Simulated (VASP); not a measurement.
# ZrTaO4 (P2_1) in VASP: further runs

Runs on ZrTaO4. Level: PBE. Tasks: equation of state.

Program: VASP 6.6.1. These are calculated values, not measurements. Logs are shortened: lines on timing, memory, paths and dates and some standing lists are left out, and cuts for length are marked.

**1. Starting point**

It takes space group P2_1 (No. 4, monoclinic). Conventional cell: a = 5.128 Å, b = 5.141 Å, c = 5.351 Å, α = 90.00°, β = 102.11°, γ = 90.00°. Around Zr (site symmetry 1) lie 7 O at 2.09 to 2.25 Å. Ta (site symmetry 1) is surrounded by 7 O at 2.03 to 2.19 Å. Around O (site symmetry 1) lie 1 Ta at 2.03 Å and 2 Zr at 2.09 Å. Around O (site symmetry 1) lie 2 Ta at 2.17 to 2.19 Å and 2 Zr at 2.19 to 2.21 Å. Around O (site symmetry 1) lie 2 Ta at 2.04 to 2.05 Å and 1 Zr at 2.15 Å. Around O (site symmetry 1) lie 2 Ta at 2.12 to 2.18 Å and 2 Zr at 2.23 to 2.25 Å.

The cell was built by a generator and needn't be a form met in nature.

**2. Equation of state, PBE, 11.49 Å³/atom**

Input file INCAR:

```
PREC = Accurate
ENCUT = 520
EDIFF = 1E-6
ISMEAR = 0
SIGMA = 0.1
LREAL = F
LASPH = T
NELM = 100
ALGO = Normal
ISIF = 4
LWAVE = F
LCHARG = F
GGA = PE
IBRION = 2
NSW = 30
EDIFFG = -0.02
KPAR = 8
```

Input file KPOINTS:

```
regular mesh
0
Gamma
  6 6 6
```

Input file POSCAR:

```
ZrTaO4
1.0
    5.1278800000      0.0000000000      0.0000000000
    0.0000000000      5.1412100000      0.0000000000
   -1.1225380000      0.0000000000      5.2319850000
Zr Ta O
2 2 8
Direct
    0.2808190000      0.0472960000      0.4558710000
    0.7191810000      0.5472960000      0.5441290000
    0.7192520000      0.9476000000      0.0403740000
    0.2807480000      0.4476000000      0.9596260000
    0.0765240000      0.3381990000      0.6088450000
    0.9234760000      0.8381990000      0.3911550000
    0.5618590000      0.2491380000      0.2587900000
    0.4381410000      0.7491380000      0.7412100000
    0.9431320000      0.6720320000      0.9105670000
    0.0568680000      0.1720320000      0.0894330000
    0.5641810000      0.2457340000      0.7763260000
    0.4358190000      0.7457340000      0.2236740000
```

Potentials or basis: VASP PAW PBE potentials, release 64 (Zr_sv, Ta_pv, O).

On the command line:

```console
> cat potpaw_PBE.64/Zr_sv/POTCAR potpaw_PBE.64/Ta_pv/POTCAR potpaw_PBE.64/O/POTCAR > POTCAR
> mpirun -np 8 vasp_std > vasp.out
```

OUTCAR:

```text
PREC = Accurate
   ENCUT = 520
   EDIFF = 1E-6
   ISMEAR = 0
   LREAL = F
   LASPH = T
   NELM = 100
   ISIF = 4
   GGA = PE
   IBRION = 2
   NSW = 30
   EDIFFG = -0.02

 ion  position               nearest neighbor table
   1  0.281  0.047  0.456-   5 2.09   6 2.09  10 2.15   8 2.19   7 2.21  12 2.23  11 2.25   3 3.29
                             4 3.36   2 3.38   2 3.38   4 3.39   3 3.49   3 3.52
   2  0.719  0.547  0.544-   6 2.09   5 2.09   9 2.15   7 2.19   8 2.21  11 2.23  12 2.25   4 3.29
                             3 3.36   1 3.38   1 3.38   3 3.39   4 3.49   4 3.52
   3  0.719  0.948  0.040-   6 2.03   9 2.04  10 2.05  11 2.12   8 2.17  12 2.18   7 2.19   1 3.29
                             2 3.36   4 3.38   4 3.38   2 3.39   1 3.49   1 3.52
   4  0.281  0.448  0.960-   5 2.03  10 2.04   9 2.05  12 2.12   7 2.17  11 2.18   8 2.19   2 3.29
                             1 3.36   3 3.38   3 3.38   1 3.39   2 3.49   2 3.52
   5  0.077  0.338  0.609-   4 2.03   1 2.09   2 2.09
   6  0.923  0.838  0.391-   3 2.03   2 2.09   1 2.09
   7  0.562  0.249  0.259-   4 2.17   2 2.19   3 2.19   1 2.21
   8  0.438  0.749  0.741-   3 2.17   1 2.19   4 2.19   2 2.21
   9  0.943  0.672  0.911-   3 2.04   4 2.05   2 2.15
  10  0.057  0.172  0.089-   4 2.04   3 2.05   1 2.15
  11  0.564  0.246  0.776-   3 2.12   4 2.18   2 2.23   1 2.25
  12  0.436  0.746  0.224-   4 2.12   3 2.18   1 2.23   2 2.25

  LATTYP: Found a simple monoclinic cell.
 ALAT       =     5.1278800000
 B/A-ratio  =     1.0025995148
 C/A-ratio  =     1.0435213192
 COS(beta)  =    -0.2097789329

  Lattice vectors:

 A1 = (   5.1278800000,   0.0000000000,   0.0000000000)
 A2 = (   0.0000000000,   5.1412100000,   0.0000000000)
 A3 = (  -1.1225380000,   0.0000000000,   5.2319850000)

Analysis of symmetry for initial positions (statically):
=====================================================================
 Subroutine PRICEL returns:
 Original cell was already a primitive cell.

 Routine SETGRP: Setting up the symmetry group for a
 simple monoclinic supercell.

 Subroutine GETGRP returns: Found  2 space group operations
 (whereof  1 operations were pure point group operations)
 out of a pool of  4 trial point group operations.

The static configuration has the point symmetry C_1 .
 The point group associated with its full space group is C_2 .

Analysis of symmetry for dynamics (positions and initial velocities):
=====================================================================
 Subroutine PRICEL returns:
 Original cell was already a primitive cell.

 Routine SETGRP: Setting up the symmetry group for a
 simple monoclinic supercell.

 Subroutine GETGRP returns: Found  2 space group operations
 (whereof  1 operations were pure point group operations)
 out of a pool of  4 trial point group operations.

The dynamic configuration has the point symmetry C_1 .
 The point group associated with its full space group is C_2 .

 Subroutine INISYM returns: Found  2 space group operations
 (whereof  1 operations are pure point group operations),
 and found     1 'primitive' translations

----------------------------------------------------------------------------------------

                                     Primitive cell

  volume of cell :     137.9335

  direct lattice vectors                    reciprocal lattice vectors
     5.127880000  0.000000000  0.000000000     0.195012364  0.000000000  0.041840485
     0.000000000  5.141210000  0.000000000     0.000000000  0.194506741  0.000000000
    -1.122538000  0.000000000  5.231985000     0.000000000  0.000000000  0.191132046

  length of vectors
     5.127880000  5.141210000  5.351052102     0.199450365  0.194506741  0.191132046

  position of ions in fractional coordinates (direct lattice)
     0.280819000  0.047296000  0.455871000
     0.719181000  0.547296000  0.544129000
     0.719252000  0.947600000  0.040374000
     0.280748000  0.447600000  0.959626000
     0.076524000  0.338199000  0.608845000
     0.923476000  0.838199000  0.391155000
     0.561859000  0.249138000  0.258790000
     0.438141000  0.749138000  0.741210000
     0.943132000  0.672032000  0.910567000
     0.056868000  0.172032000  0.089433000
     0.564181000  0.245734000  0.776326000
     0.435819000  0.745734000  0.223674000

  ion indices of the primitive-cell ions
   primitive index   ion index
                 1           1
                 2           2
                 3           3
                 4           4
                 5           5
                 6           6
                 7           7
                 8           8
                 9           9
                10          10
                11          11
                12          12

----------------------------------------------------------------------------------------

 KPOINTS: regular mesh

Automatic generation of k-mesh.
 Grid dimensions read from file:
 generate k-points for:    6    6    6

 Generating k-lattice:

  Cartesian coordinates                     Fractional coordinates (reciprocal lattice)
     0.032502061  0.000000000  0.006973414     0.166666667  0.000000000  0.000000000
     0.000000000  0.032417790  0.000000000     0.000000000  0.166666667  0.000000000
     0.000000000  0.000000000  0.031855341     0.000000000  0.000000000  0.166666667

  Length of vectors
     0.033241728  0.032417790  0.031855341

  Shift w.r.t. Gamma in fractional coordinates (k-lattice)
     0.000000000  0.000000000  0.000000000

 Subroutine IBZKPT returns following result:
 ===========================================

 Found     80 irreducible k-points:

 Following reciprocal coordinates:
            Coordinates               Weight
  0.000000  0.000000  0.000000      1.000000
  0.166667  0.000000  0.000000      2.000000
  0.333333  0.000000  0.000000      2.000000
  0.500000  0.000000  0.000000      1.000000
  0.000000  0.166667  0.000000      2.000000
  0.166667  0.166667  0.000000      4.000000
[... 16 lines left out ...]
  0.000000  0.166667  0.166667      4.000000
  0.166667  0.166667  0.166667      4.000000
 [... further k-points ...]
   k-points           NKPTS =     80   k-points in BZ     NKDIM =     80   number of bands    NBANDS=     56
   number of dos      NEDOS =    301   number of ions     NIONS =     12
   total plane-waves  NPLWV =  64000
   dimension x,y,z NGX =    40 NGY =   40 NGZ =   40
   dimension x,y,z NGXF=    80 NGYF=   80 NGZF=   80
   ions per type =               2   2   8
   NGX,Y,Z   is equivalent  to a cutoff of  12.97, 12.93, 12.43 a.u.
   NGXF,Y,Z  is equivalent  to a cutoff of  25.94, 25.87, 24.85 a.u.
 SYSTEM =  unknown system
   PREC   = accura    normal or accurate (medium, high low for compatibility)
   ISTART =      0    job   : 0-new  1-cont  2-samecut
   ICHARG =      2    charge: 1-file 2-atom 10-const
   ISPIN  =      1    spin polarized calculation?
   LNONCOLLINEAR =      F non collinear calculations
   LSORBIT =      F    spin-orbit coupling
   LASPH  =      T    aspherical Exc in radial PAW
   ENCUT  =  520.0 eV  38.22 Ry    6.18 a.u.   9.53  9.56  9.95*2*pi/ulx,y,z
   NELM   =    100;   NELMIN=  2; NELMDL= -5     # of ELM steps
   EDIFF  = 0.1E-05   stopping-criterion for ELM
   LREAL  =      F    real-space projection
   EDIFFG = -.2E-01   stopping-criterion for IOM
   NSW    =     30    number of steps for IOM
   IBRION =      2    ionic relax: 0-MD 1-quasi-New 2-CG
   NFREE  =      1    steps in history (QN), initial steepest desc. (CG)
   ISIF   =      4    stress and relaxation
   ISYM   =      2    0-nonsym 1-usesym 2-fastsym
   POTIM  = 0.5000    time-step for ionic-motion
   TEBEG  =    0.0;   TEEND  =   0.0 temperature during run
   PSTRESS=    0.0 pullay stress
   NELECT =      94.0000    total number of electrons
   NUPDOWN=      -1.0000    fix difference up-down
   EMIN   =  10.00;   EMAX   =-10.00  energy-range for DOS
   EFERMI =   0.00;   METHOD = LEGACY
   ISMEAR =     0;   SIGMA  =   0.10  broadening in eV -4-tet -1-fermi 0-gaus
   EFERMI_NEDOS =   21; number of points for ismear=-14 and -15
   IALGO  =     38    algorithm
   IMIX   =      4    mixing-type and parameters
     AMIX     =   0.40;   BMIX     =  1.00
     AMIX_MAG =   1.60;   BMIX_MAG =  1.00
  volume/ion in A,a.u.               =      11.49        77.57
  Fermi-wavevector in a.u.,A,eV,Ry     =   1.440658  2.722449 28.238829  2.075495
  Thomas-Fermi vector in A             =   2.559377
   LORBIT       =      0    0 simple, 1 ext, 2 COOP (PROOUT), +10 PAW based schemes
   GGA     = PE    functional components
   LHFCALC =     F    Hartree Fock is set to
   AEXX    =    0.0000 exact exchange contribution
   IVDW    =     0    specifies the selected vdW correction
   LEPSILON=     F    determine dielectric tensor
   LRPA    =     F    only Hartree local field effects (RPA)
 conjugate gradient relaxation of ions
 non-spin polarized calculation
 Gauss-broadening in eV      SIGMA  =   0.10
  energy-cutoff  :      520.00
  volume of cell :      137.93
 maximum number of plane-waves:      3744
 NGX is ok and might be reduce to    40
   NGX = 19   NGY = 19   NGZ = 19

 number of electron      94.0000013 magnetization

 Free energy of the ion-electron system (eV)
  ---------------------------------------------------
  ext. energy  EPLUGINS =         0.00000000
  ---------------------------------------------------
  free energy    TOTEN  =      -115.82993324 eV

  energy without entropy =     -115.80136030  energy(sigma->0) =     -115.81564677

 E-fermi :   8.1066     XC(G=0): -11.5716

 val. band max:        8.1000007296   @ k =   0.1667   0.1667   0.0000
 cond. band min:       8.1109074321   @ k =  -0.1667   0.5000   0.3333
 fundamental gap:      0.0109067025
 Fermi energy:         8.1065812823

 k-point     1 :       0.0000    0.0000    0.0000
  band No.  band energies     occupation
      1     -42.7343      2.00000
      2     -42.6982      2.00000
      3     -29.1077      2.00000
      4     -29.1043      2.00000
      5     -29.0668      2.00000
      6     -28.9933      2.00000
[... 48 lines left out ...]
     55      10.2436      0.00000
     56      10.3798      0.00000

 k-point     2 :       0.1667    0.0000    0.0000
  band No.  band energies     occupation
      1     -42.7330      2.00000
      2     -42.6994      2.00000
      3     -29.1059      2.00000
      4     -29.1008      2.00000
      5     -29.0615      2.00000
      6     -28.9901      2.00000
[... 48 lines left out ...]
     55      10.2397      0.00000
     56      10.5603      0.00000

 k-point     3 :       0.3333    0.0000    0.0000
  band No.  band energies     occupation
      1     -42.7301      2.00000
      2     -42.7023      2.00000
      3     -29.1007      2.00000
      4     -29.0961      2.00000
      5     -29.0482      2.00000
      6     -28.9792      2.00000
[... 1172 lines left out ...]
 k-point    23 :       0.0000    0.1667    0.1667
  band No.  band energies     occupation
      1     -42.7319      2.00000
      2     -42.7006      2.00000
      3     -29.1064      2.00000
      4     -29.1022      2.00000
      5     -29.0569      2.00000
      6     -28.9928      2.00000
[... 48 lines left out ...]
     55      10.3341      0.00000
     56      10.4622      0.00000

 k-point    24 :       0.1667    0.1667    0.1667
  band No.  band energies     occupation
      1     -42.7308      2.00000
      2     -42.7017      2.00000
      3     -29.1062      2.00000
      4     -29.0994      2.00000
      5     -29.0537      2.00000
      6     -28.9879      2.00000
[... 48 lines left out ...]
     55      10.3471      0.00000
     56      10.4827      0.00000

 [... further k-points ...]
[... 5 lines left out ...]
  --------------------------------------------------------------------------------------
  -------------------------------------------------------------------------------------
  Total        0.0608641      0.0318869      0.0418672      0.0000000      0.0000000      0.0096075
  in kB        0.7069716      0.3703854      0.4863114      0.0000000      0.0000000      0.1115961
  external PRESSURE =       0.5212228 kB  Pullay stress =       0.0000000 kB

 VOLUME and BASIS-vectors are now :
 -----------------------------------------------------------------------------
  energy-cutoff  :      520.00
  volume of cell :      137.93
      direct lattice vectors                 reciprocal lattice vectors
     5.127880000  0.000000000  0.000000000     0.195012364  0.000000000  0.041840485
     0.000000000  5.141210000  0.000000000     0.000000000  0.194506741  0.000000000
    -1.122538000  0.000000000  5.231985000     0.000000000  0.000000000  0.191132046

 POSITION                                       TOTAL-FORCE (eV/Angst)
 -----------------------------------------------------------------------------------
      0.92827      0.24316      2.38511         0.001969     -0.002316      0.004378
      3.07707      2.81376      2.84687        -0.001969     -0.002316     -0.004378
      3.64292      4.87181      0.21124        -0.004151      0.002194     -0.001907
      0.36243      2.30121      5.02075         0.004151      0.002194      0.001907
     -0.29105      1.73875      3.18547        -0.003539     -0.003298      0.001904
      4.29639      4.30936      2.04652         0.003539     -0.003298     -0.001904
      2.59064      1.28087      1.35399        -0.003146     -0.001826      0.001405
      1.41470      3.85148      3.87800         0.003146     -0.001826     -0.001405
      3.81412      3.45506      4.76407         0.002043      0.003002     -0.002364
      0.19122      0.88445      0.46791        -0.002043      0.003002      0.002364
      2.02160      1.26337      4.06173        -0.003052      0.002244      0.004236
      1.98374      3.83398      1.17026         0.003052      0.002244     -0.004236
 -----------------------------------------------------------------------------------
    total drift:                                0.000001      0.001320     -0.000003

  FREE ENERGIE OF THE ION-ELECTRON SYSTEM (eV)
  ---------------------------------------------------
  free  energy   TOTEN  =      -115.8299332361 eV

  energy  without entropy=     -115.8013603021  energy(sigma->0) =     -115.81564677

 reached required accuracy - stopping structural energy minimisation
```

Run time: 2.7 min. Hardware: 8 MPI ranks of Intel Xeon Platinum 8488C (Sapphire Rapids), shared host; peak memory 0.6 GiB.

Results:

```yaml
Free_energy: -115.8299 eV
Pressure: 0.1 GPa
Largest_force: 0.006 eV/Å
Band_gap_on_the_k_mesh: none (metal or under the smearing width)
```

**3. Equation of state, PBE, 11.15 Å³/atom (volume scaled by 0.97)**

INCAR is that of step 2.

KPOINTS is that of step 2.

Changes to POSCAR since step 2:

```diff
@@ -2,5 +2,5 @@
 1.0
-    5.1278800000      0.0000000000      0.0000000000
-    0.0000000000      5.1412100000      0.0000000000
-   -1.1225380000      0.0000000000      5.2319850000
+    5.0760796908      0.0000000000      0.0000000000
+    0.0000000000      5.0892750351      0.0000000000
+   -1.1111984570      0.0000000000      5.1791330532
 Zr Ta O
```

Potentials or basis: VASP PAW PBE potentials, release 64 (Zr_sv, Ta_pv, O).

On the command line:

```console
> cat potpaw_PBE.64/Zr_sv/POTCAR potpaw_PBE.64/Ta_pv/POTCAR potpaw_PBE.64/O/POTCAR > POTCAR
> mpirun -np 8 vasp_std > vasp.out
```

Wall time 9.6 min (8 MPI ranks of Intel Xeon Platinum 8488C (Sapphire Rapids), shared host); peak memory 0.61 GiB.

Results (log left out):

```
Free energy            : -115.7321 eV
Pressure               : 7.2 GPa
Largest force          : 0.017 eV/Å
Band gap on the k mesh : none (metal or under the smearing width)
```

**4. Equation of state, PBE, 11.84 Å³/atom (volume scaled by 1.03)**

INCAR is that of step 3.

KPOINTS is that of step 3.

Changes to POSCAR since step 3:

```diff
@@ -2,5 +2,5 @@
 1.0
-    5.0760796908      0.0000000000      0.0000000000
-    0.0000000000      5.0892750351      0.0000000000
-   -1.1111984570      0.0000000000      5.1791330532
+    5.1786543912      0.0000000000      0.0000000000
+    0.0000000000      5.1921163800      0.0000000000
+   -1.1336529605      0.0000000000      5.2837902008
 Zr Ta O
```

On the command line:

```console
> cat potpaw_PBE.64/Zr_sv/POTCAR potpaw_PBE.64/Ta_pv/POTCAR potpaw_PBE.64/O/POTCAR > POTCAR
> mpirun -np 8 vasp_std > vasp.out
```

Wall time 9.2 min (8 MPI ranks of Intel Xeon Platinum 8488C (Sapphire Rapids), shared host); peak memory 0.65 GiB.

Results (log left out):

```yaml
Free_energy: -115.7571 eV
Pressure: -6.0 GPa
Largest_force: 0.016 eV/Å
Band_gap_on_the_k_mesh: none (metal or under the smearing width)
```

**5. Equation of state, PBE, 10.80 Å³/atom (volume scaled by 0.94)**

INCAR is that of step 4.

KPOINTS is that of step 4.

Changes to POSCAR since step 4:

```diff
@@ -2,5 +2,5 @@
 1.0
-    5.1786543912      0.0000000000      0.0000000000
-    0.0000000000      5.1921163800      0.0000000000
-   -1.1336529605      0.0000000000      5.2837902008
+    5.0232000152      0.0000000000      0.0000000000
+    0.0000000000      5.0362578980      0.0000000000
+   -1.0996226313      0.0000000000      5.1251798270
 Zr Ta O
```

On the command line:

```console
> cat potpaw_PBE.64/Zr_sv/POTCAR potpaw_PBE.64/Ta_pv/POTCAR potpaw_PBE.64/O/POTCAR > POTCAR
> mpirun -np 8 vasp_std > vasp.out
```

Run time: 18 min. Hardware: 8 MPI ranks of Intel Xeon Platinum 8488C (Sapphire Rapids), shared host; peak memory 0.61 GiB.

The run converged. Its results:

| Item | Value |
| --- | --- |
| Free energy | -115.4391 eV |
| Pressure | 15.2 GPa |
| Largest force | 0.018 eV/Å |
| Band gap on the k mesh | none (metal or under the smearing width) |

**6. Equation of state, PBE, 12.18 Å³/atom (volume scaled by 1.06)**

INCAR is that of step 5.

KPOINTS is that of step 5.

Changes to POSCAR since step 5:

```diff
@@ -2,5 +2,5 @@
 1.0
-    5.0232000152      0.0000000000      0.0000000000
-    0.0000000000      5.0362578980      0.0000000000
-   -1.0996226313      0.0000000000      5.1251798270
+    5.2284521998      0.0000000000      0.0000000000
+    0.0000000000      5.2420436388      0.0000000000
+   -1.1445541385      0.0000000000      5.3345989927
 Zr Ta O
```

Potentials or basis: VASP PAW PBE potentials, release 64 (Zr_sv, Ta_pv, O).

On the command line:

```console
> cat potpaw_PBE.64/Zr_sv/POTCAR potpaw_PBE.64/Ta_pv/POTCAR potpaw_PBE.64/O/POTCAR > POTCAR
> mpirun -np 8 vasp_std > vasp.out
```

Wall time 12 min (8 MPI ranks of Intel Xeon Platinum 8488C (Sapphire Rapids), shared host); peak memory 0.66 GiB.

The run converged. Its results:

```
Free energy            : -115.5403 eV
Pressure               : -11.1 GPa
Largest force          : 0.017 eV/Å
Band gap on the k mesh : none (metal or under the smearing width)
```
